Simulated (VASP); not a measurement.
Here is the system:

```
CELL_PARAMETERS angstrom
      0.00000     2.17616     2.17616
      2.17616     0.00000     2.17616
      2.17616     2.17616     0.00000
ATOMIC_POSITIONS crystal
  Be 0.25000 0.25000 0.25000
  Be 0.75000 0.75000 0.75000
  C  0.00000 0.00000 0.00000
```

All values below come from MS2 meta-GGA, VASP's PBE PAW potentials (set 64) (plane waves; VASP 6.6.1). Settings: 520 eV cut-off, 9×9×9 Γ-centred mesh, Gaussian smearing of 0.050 eV, potentials Be C.

Question: What does the run give for the energy per atom (σ→0), pressure?

Answer: 
```yaml
energy per atom (σ→0): -7.239 eV/atom
pressure: -6.36 GPa
```

Total energies compare only between runs with the same potentials, cut-off and functional.

The compound is Be2C in the antifluorite structure. This cell is one point of a volume scan, at 1.03 of the reference volume.
